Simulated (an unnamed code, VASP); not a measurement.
# GeCl2 in two plane-wave programs, part 2 of 2

Wanted: the spread between two codes on one cell, functional and k mesh. The cell is generated by rule, not measured, and may not be a known phase. The cell is taken from a series of runs on this material, whose earlier steps may have relaxed, scaled, displaced or heated it; both programs get it as it stands.

VASP 6.6.1 and the unnamed code.

So far. Step 2 (VASP: single point, PBEsol, pair 1): The run ends at a pressure of 0.57 GPa, with forces up to 0.15 eV/Å. Step 3 (unnamed code: single point, PBEsol, pair 1): The run ends at a pressure of 0.64 GPa, with forces up to 0.15 eV/Å.

**5. VASP: single point, PBEsol, pair 2**

Level of this step: PBEsol; plane waves and PAW (Ge_d, Cl); invented cell (VASP).

With cell and atoms fixed, the geometry can't cause a difference; cores, projectors, grids and the points listed under the comparison can.

Contents of INCAR:

```
SYSTEM = GeCl2
PREC = Accurate
ENCUT = 500
EDIFF = 1E-06
NELM = 120
ISMEAR = 0
SIGMA = 0.02
LREAL = .FALSE.
ALGO = Normal
GGA = PS
NBANDS = 69
LORBIT = 11
LWAVE = .FALSE.
LCHARG = .FALSE.
ISIF = 2
LASPH = .TRUE.
GGA_COMPAT = .FALSE.
EFERMI = MIDGAP
KPAR = 2
```

Contents of POSCAR:

```
GeCl2
1.0
    0.0000000000     -3.2449479433     -3.2449479433
    0.0000000000      3.2449479433     -3.2449479433
   12.9797917732      0.0000000000      0.0000000000
Ge Cl
4 8
Direct
    0.5493074166      0.5493074166      0.7500000000
    0.4506925834      0.4506925834      0.2500000000
    0.0493074166      0.9506925834      0.5000000000
    0.9506925834      0.0493074166      0.0000000000
    0.9820819155      0.4510555120      0.8750000000
    0.0179180845      0.5489444880      0.3750000000
    0.4510555120      0.9820819155      0.6250000000
    0.5489444880      0.0179180845      0.1250000000
    0.0489444880      0.4820819155      0.1250000000
    0.9510555120      0.5179180845      0.6250000000
    0.5179180845      0.9510555120      0.8750000000
    0.4820819155      0.0489444880      0.3750000000
```

Contents of KPOINTS:

```
Automatic mesh
0
Gamma
6 6 2
0 0 0
```

The projector-augmented-wave data sets are Ge_d and Cl (PBE family, release 64).

Command:

```bash
mpirun -np 2 vasp_std
```

Numbers of over 12 decimals in the logs are rounded to 6 here.

The log of the run:

```text
[banner, memory and clock lines left out]
running    2 mpi-ranks, on    1 nodes
[...]
[... a notice as in an earlier step ...]

 LDA part: xc-table for (Slater+PW92), standard interpolation
 POSCAR, INCAR and KPOINTS ok, starting setup
[...]
entering main loop
       N       E                     dE             d eps       ncg     rms          rms(c)
DAV:   1     0.152000745401E+04    0.15200E+04   -0.45751E+04  3775   0.299E+03
DAV:   2     0.304448084578E+03   -0.12156E+04   -0.11511E+04  2800   0.950E+02
DAV:   3    -0.132671642094E+02   -0.31772E+03   -0.30145E+03  3250   0.240E+02
DAV:   4    -0.435768328096E+02   -0.30310E+02   -0.29657E+02  3256   0.864E+01
[...]
DAV:  12    -0.434415498433E+02   -0.77821E-06   -0.40214E-05  2970   0.267E-02    0.122E-02
DAV:  13    -0.434415635803E+02   -0.13737E-04   -0.18091E-05  2652   0.135E-02    0.383E-03
DAV:  14    -0.434415637914E+02   -0.21112E-06   -0.81800E-07  2118   0.582E-03
   1 F= -.43441564E+02 E0= -.43441564E+02  d E =0.000000E+00
```

From OUTCAR (step 5):

```text
  Total        2.6556139      7.3085826      7.3085826      0.0000000      0.0000000      0.0000000
  in kB       15.5654734     42.8381350     42.8381350      0.0000000      0.0000000      0.0000000
  external PRESSURE =      33.7472478 kB  Pullay stress =       0.0000000 kB

 POSITION                                       TOTAL-FORCE (eV/Angst)
 -----------------------------------------------------------------------------------
      9.73484      0.00000     -3.56495         0.000000      0.000000      0.317577
      3.24495      0.00000     -2.92495         0.000000      0.000000     -0.317577
      6.48990      2.92495     -3.24495         0.000000      0.317577     -0.000000
      0.00000     -2.92495     -3.24495         0.000000     -0.317577     -0.000000
     11.35732     -1.72315     -4.65046        -0.036191     -0.004068     -0.219831
      4.86742      1.72315     -1.83944        -0.036191      0.004068      0.219831
      8.11237      1.72315     -4.65046         0.036191      0.004068     -0.219831
      1.62247     -1.72315     -1.83944         0.036191     -0.004068      0.219831
      1.62247      1.40551     -1.72315        -0.036191      0.219831     -0.004068
      8.11237     -1.40551     -4.76674        -0.036191     -0.219831      0.004068
     11.35732      1.40551     -4.76674         0.036191      0.219831      0.004068
      4.86742     -1.40551     -1.72315         0.036191     -0.219831     -0.004068
 -----------------------------------------------------------------------------------
    total drift:                                0.000000      0.000000      0.000000

  FREE ENERGIE OF THE ION-ELECTRON SYSTEM (eV)
  ---------------------------------------------------
  free  energy   TOTEN  =       -43.4415637914 eV

  energy  without entropy=      -43.4415637914  energy(sigma->0) =      -43.44156379

[... 2 parts as in an earlier step ...]

[... 1 further part left out ...]
[key lines of the parts left out:]
E-fermi :   3.6237
```

The run ends at a pressure of 3.37 GPa, with forces up to 0.32 eV/Å.

**6. The unnamed code: single point, PBEsol, pair 2**

The same cell, functional, mesh and smearing now go to the unnamed code, which takes its cutoff from its data sets.

The cell is taken from a series of runs on this material, whose earlier steps may have relaxed, scaled, displaced or heated it; both programs get it as it stands.

Contents of input.yaml:

```yaml
crystal:
  lattice:
    - [0.0, -3.2449479433, -3.2449479433]
    - [0.0, 3.2449479433, -3.2449479433]
    - [12.9797917732, 0.0, 0.0]
  atoms:
    - { symbol: Ge, position: [0.5493074166, 0.5493074166, 0.75] }
    - { symbol: Ge, position: [0.4506925834, 0.4506925834, 0.25] }
    - { symbol: Ge, position: [0.0493074166, -0.0493074166, 0.5] }
    - { symbol: Ge, position: [-0.0493074166, 0.0493074166, 0.0] }
    - { symbol: Cl, position: [-0.0179180845, 0.451055512, 0.875] }
    - { symbol: Cl, position: [0.0179180845, 0.548944488, 0.375] }
    - { symbol: Cl, position: [0.451055512, -0.0179180845, 0.625] }
    - { symbol: Cl, position: [0.548944488, 0.0179180845, 0.125] }
    - { symbol: Cl, position: [0.048944488, 0.4820819155, 0.125] }
    - { symbol: Cl, position: [-0.048944488, 0.5179180845, 0.625] }
    - { symbol: Cl, position: [0.5179180845, -0.048944488, 0.875] }
    - { symbol: Cl, position: [0.4820819155, 0.048944488, 0.375] }
kpoints:
  mp_grid: { grid: [6, 6, 2] }
hamiltonian:
  xc: pbesol
scf:
  occupations: { method: gaussian, width: 0.02 }
output:
  forces: true
  stress: true
  eigenvalues: true
```

Command:

```bash
dft run input.yaml --threads 4 --pin off --max-ram 7168MiB --backend cpu --events-out ev --progress --plain --runs-dir out
```

The log of the run:

```text
[...]
Crystal: 12 atoms, lattice volume = 273.346 Å³
Basis set: ecut = 420 eV, 5363 PW (Γ), exchange–correlation on 64×64×180 points (8 copies of the dense FFT grid, shifted against one another)
Bands: 68, of which v1, the nominal top of the filled ones, is band 56 counted from 1 (55 counted from 0)
Symmetry: 8 space group operations
[...]
k-points: 20 of 72
[...]
k-point 0: bands = [... 52 lower, 3.5544, 3.6528, 3.6528, 3.8575, 7.1506, 7.1506, 7.4300, 7.5082, ... 5 higher]
  k-point 1: bands = [... 52 lower, 3.5118, 3.5118, 3.7167, 3.7167, 7.3748, 7.3748, 7.3968, 7.3968, ... 5 higher]
  k-point 2: bands = [... 52 lower, 3.5482, 3.7023, 3.9541, 3.9629, 7.2225, 7.2552, 7.6698, 7.8791, ... 5 higher]
  k-point 19: bands = [... 52 lower, 3.8492, 3.8492, 3.8492, 3.8492, 7.9141, 7.9141, 7.9141, 7.9141, ... 5 higher]
[key lines of the parts left out:]
SCF converged after 7 iterations
Free energy (F): -25508.217343 eV
Fermi energy:    5.691553 eV
P = ⅓ Tr σ = 3.4247 GPa (34.247 kbar)
```

Elapsed: 5.7 s, on 4 threads of Arm Neoverse V2, shared host; peak memory 0.78 GiB.

The run ends at a pressure of 3.42 GPa, with forces up to 0.31 eV/Å.

**7. Comparison**

The two programs side by side:

| quantity | unnamed code | VASP | difference |
| --- | --- | --- | --- |
| pressure (GPa) | 3.42 | 3.37 | +0.05 |
| gap on the k mesh (eV) | 2.462 | 2.464 | -0.002 |

Forces on 7 of the 12 atoms, those with the largest forces and the largest differences (eV/Å; atoms numbered as in POSCAR):

| atom | unnamed code x, y, z | VASP x, y, z |
| --- | --- | --- |
| Ge1 | 0.000, 0.000, 0.313 | 0.000, 0.000, 0.318 |
| Ge2 | 0.000, 0.000, -0.313 | 0.000, 0.000, -0.318 |
| Ge3 | 0.000, 0.313, 0.000 | 0.000, 0.318, 0.000 |
| Ge4 | 0.000, -0.313, 0.000 | 0.000, -0.318, 0.000 |
| Cl5 | -0.036, -0.003, -0.217 | -0.036, -0.004, -0.220 |
| Cl6 | -0.036, 0.003, 0.217 | -0.036, 0.004, 0.220 |
| Cl7 | 0.036, 0.003, -0.217 | 0.036, 0.004, -0.220 |

The forces differ by 2.1 meV/Å r.m.s., which is 1.4 % of the r.m.s. force of 0.149 eV/Å (both taken over all components). A gap on the mesh is an upper bound, since the band edges may lie between its points.

**8. The unnamed code: single point, PBEsol, pair 3**

With cell and atoms fixed, the geometry can't cause a difference; cores, projectors, grids and the points listed under the comparison can.

The cell is taken from a series of runs on this material, whose earlier steps may have relaxed, scaled, displaced or heated it; both programs get it as it stands.

Contents of input.yaml:

```yaml
crystal:
  lattice:
    - [0.0, -3.2449479433, -3.2449479433]
    - [0.0, 3.2449479433, -3.2449479433]
    - [12.9797917732, 0.0, 0.0]
  atoms:
    - { symbol: Ge, position: [0.5693385546, 0.5693385546, 0.75] }
    - { symbol: Ge, position: [0.4306614454, 0.4306614454, 0.25] }
    - { symbol: Ge, position: [0.0693385546, -0.0693385546, 0.5] }
    - { symbol: Ge, position: [-0.0693385546, 0.0693385546, 0.0] }
    - { symbol: Cl, position: [-0.0251973064, 0.4311718137, 0.875] }
    - { symbol: Cl, position: [0.0251973064, 0.5688281863, 0.375] }
    - { symbol: Cl, position: [0.4311718137, -0.0251973064, 0.625] }
    - { symbol: Cl, position: [0.5688281863, 0.0251973064, 0.125] }
    - { symbol: Cl, position: [0.0688281863, 0.4748026936, 0.125] }
    - { symbol: Cl, position: [-0.0688281863, 0.5251973064, 0.625] }
    - { symbol: Cl, position: [0.5251973064, -0.0688281863, 0.875] }
    - { symbol: Cl, position: [0.4748026936, 0.0688281863, 0.375] }
kpoints:
  mp_grid: { grid: [6, 6, 2] }
hamiltonian:
  xc: pbesol
scf:
  occupations: { method: gaussian, width: 0.02 }
output:
  forces: true
  stress: true
  eigenvalues: true
```

The log of the run:

```text
[...]
Crystal: 12 atoms, lattice volume = 273.346 Å³
Basis set: ecut = 420 eV, 5363 PW (Γ), exchange–correlation on 64×64×180 points (8 copies of the dense FFT grid, shifted against one another)
Bands: 68, of which v1, the nominal top of the filled ones, is band 56 counted from 1 (55 counted from 0)
Symmetry: 8 space group operations
[...]
k-points: 20 of 72
[...]
k-point 0: bands = [... 52 lower, 3.6942, 3.8986, 3.8986, 4.0338, 7.3118, 7.3118, 7.4385, 8.0047, ... 5 higher]
  k-point 1: bands = [... 52 lower, 3.7466, 3.7466, 3.9834, 3.9834, 7.5140, 7.5140, 7.5503, 7.5503, ... 5 higher]
  k-point 2: bands = [... 52 lower, 3.5708, 3.9369, 4.1861, 4.2602, 7.3199, 7.3362, 7.6420, 8.1978, ... 5 higher]
  k-point 19: bands = [... 52 lower, 3.8599, 3.8599, 3.8599, 3.8599, 7.9256, 7.9256, 7.9256, 7.9256, ... 5 higher]
[key lines of the parts left out:]
SCF converged after 7 iterations
Free energy (F): -25507.510428 eV
Fermi energy:    5.853007 eV
P = ⅓ Tr σ = 6.8715 GPa (68.715 kbar)
```

Wall time 5.7 s (4 threads of Arm Neoverse V2, shared host); peak memory 0.79 GiB.

The run ends at a pressure of 6.87 GPa, with forces up to 1.2 eV/Å.

**9. VASP: single point, PBEsol, pair 3**

The same cell, functional, mesh and smearing now go to VASP, with its own data sets.

INCAR is that of step 5.

Contents of POSCAR:

```
GeCl2
1.0
    0.0000000000     -3.2449479433     -3.2449479433
    0.0000000000      3.2449479433     -3.2449479433
   12.9797917732      0.0000000000      0.0000000000
Ge Cl
4 8
Direct
    0.5693385546      0.5693385546      0.7500000000
    0.4306614454      0.4306614454      0.2500000000
    0.0693385546      0.9306614454      0.5000000000
    0.9306614454      0.0693385546      0.0000000000
    0.9748026936      0.4311718137      0.8750000000
    0.0251973064      0.5688281863      0.3750000000
    0.4311718137      0.9748026936      0.6250000000
    0.5688281863      0.0251973064      0.1250000000
    0.0688281863      0.4748026936      0.1250000000
    0.9311718137      0.5251973064      0.6250000000
    0.5251973064      0.9311718137      0.8750000000
    0.4748026936      0.0688281863      0.3750000000
```

KPOINTS is that of step 5.

Command:

```bash
mpirun -np 2 vasp_std
```

The log of the run:

```text
[... set-up lines as in an earlier step ...]
 entering main loop
       N       E                     dE             d eps       ncg     rms          rms(c)
DAV:   1     0.153246589158E+04    0.15325E+04   -0.45794E+04  3793   0.297E+03
DAV:   2     0.309251691620E+03   -0.12232E+04   -0.11544E+04  2800   0.954E+02
DAV:   3    -0.124566866492E+02   -0.32171E+03   -0.30557E+03  3227   0.241E+02
DAV:   4    -0.426694179941E+02   -0.30213E+02   -0.29595E+02  3312   0.872E+01
[...]
DAV:  12    -0.427301961265E+02   -0.38838E-04   -0.34953E-05  2754   0.243E-02    0.697E-03
DAV:  13    -0.427302068204E+02   -0.10694E-04   -0.95433E-06  2830   0.109E-02    0.385E-03
DAV:  14    -0.427302071325E+02   -0.31206E-06   -0.59179E-07  1955   0.409E-03
   1 F= -.42730207E+02 E0= -.42730207E+02  d E =0.000000E+00
```

From OUTCAR (step 9):

```text
  Total        8.3205268     13.2984506     13.2984506      0.0000000      0.0000000     -0.0000000
  in kB       48.7694903     77.9468265     77.9468265      0.0000000      0.0000000     -0.0000000
  external PRESSURE =      68.2210478 kB  Pullay stress =       0.0000000 kB

 POSITION                                       TOTAL-FORCE (eV/Angst)
 -----------------------------------------------------------------------------------
      9.73484      0.00000     -3.69495         0.000000      0.000000      1.229835
      3.24495      0.00000     -2.79495         0.000000      0.000000     -1.229835
      6.48990      2.79495     -3.24495         0.000000      1.229835     -0.000000
      0.00000     -2.79495     -3.24495         0.000000     -1.229835     -0.000000
     11.35732     -1.76405     -4.56231        -0.289854      0.120389     -0.709459
      4.86742      1.76405     -1.92758        -0.289854     -0.120389      0.709459
      8.11237      1.76405     -4.56231         0.289854     -0.120389     -0.709459
      1.62247     -1.76405     -1.92758         0.289854      0.120389      0.709459
      1.62247      1.31737     -1.76405        -0.289854      0.709459      0.120389
      8.11237     -1.31737     -4.72584        -0.289854     -0.709459     -0.120389
     11.35732      1.31737     -4.72584         0.289854      0.709459     -0.120389
      4.86742     -1.31737     -1.76405         0.289854     -0.709459      0.120389
 -----------------------------------------------------------------------------------
    total drift:                                0.000000      0.000000     -0.000000

  FREE ENERGIE OF THE ION-ELECTRON SYSTEM (eV)
  ---------------------------------------------------
  free  energy   TOTEN  =       -42.7302071325 eV

  energy  without entropy=      -42.7302071325  energy(sigma->0) =      -42.73020713

[... 2 parts as in an earlier step ...]

[... 1 further part left out ...]
[key lines of the parts left out:]
E-fermi :   3.7897
```

The run ends at a pressure of 6.82 GPa, with forces up to 1.2 eV/Å.

**10. Side by side**

Compared:

```csv
quantity,unnamed code,VASP,difference
pressure (GPa),6.87,6.82,+0.05
gap on the k mesh (eV),2.370,2.367,+0.003
```

Forces on 7 of the 12 atoms, those with the largest forces and the largest differences (eV/Å; atoms numbered as in POSCAR):

| atom | unnamed code x, y, z | VASP x, y, z |
| --- | --- | --- |
| Ge1 | 0.000, 0.000, 1.223 | 0.000, 0.000, 1.230 |
| Ge2 | 0.000, 0.000, -1.223 | 0.000, 0.000, -1.230 |
| Ge3 | 0.000, 1.223, 0.000 | 0.000, 1.230, 0.000 |
| Ge4 | 0.000, -1.223, 0.000 | 0.000, -1.230, 0.000 |
| Cl5 | -0.292, 0.123, -0.707 | -0.290, 0.120, -0.709 |
| Cl6 | -0.292, -0.123, 0.707 | -0.290, -0.120, 0.709 |
| Cl7 | 0.292, -0.123, -0.707 | 0.290, -0.120, -0.709 |

The forces differ by 2.9 meV/Å r.m.s., which is 0.5 % of the r.m.s. force of 0.549 eV/Å (both taken over all components). A gap on the mesh is an upper bound, since the band edges may lie between its points.

**11. What came out**

```json
{
 "r.m.s. force difference (single point, PBEsol, pair 1)": "0.69 meV/Å",
 "r.m.s. force difference (single point, PBEsol, pair 2)": "2.1 meV/Å",
 "r.m.s. force difference (single point, PBEsol, pair 3)": "0.54 % of the r.m.s. force"
}
```

The r.m.s. force difference is 0.54 % of the r.m.s. force (single point, PBEsol, pair 3), within the 3 % picked in this series as the mark of a large difference. 4 further pairs of this series are not shown here. How closely two codes agree says nothing of how well the functional describes the real material.

[Lines on the potential files, build, host, timing and source positions are cut from VASP's logs without a mark.]

[Logs are printed without paths, hosts, clocks, repeated set-up lines and the standing remarks that a program may print on its own settings, such as how far it seeks lower states.]

[Hosts, paths, dates, database ids (printed as entryN), source tags and the programs' standing remarks are cut or masked in the printed files.]

[VASP runs that did not converge can be left out without a line of their own.]
